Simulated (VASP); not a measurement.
Consider the following.

```
CELL_PARAMETERS angstrom
      4.06389     0.00000     0.00000
      0.00000     4.06389     0.00000
      0.00000     0.00000     4.06389
ATOMIC_POSITIONS crystal
  Tl 0.00000 0.00000 0.00000
  Br 0.50000 0.50000 0.50000
```

All values below come from PBE GGA with D3 dispersion (zero damping), VASP's PBE PAW potentials (set 64) (plane waves; VASP 6.6.1). Numerical set-up: 520 eV cut-off, 7×7×7 Γ-centred mesh, Gaussian smearing of 0.050 eV, potentials Tl_d Br.

Task: Give the stress tensor in GPa (positive for a compressed cell).

Result: 
```
2.25  0.00  0.00
0.00  2.25  0.00
0.00  0.00  2.25
```
The pressure is its mean diagonal, 2.25 GPa.

The compound is TlBr in the CsCl type structure. This cell is one point of a volume scan, at 0.97 of the reference volume.
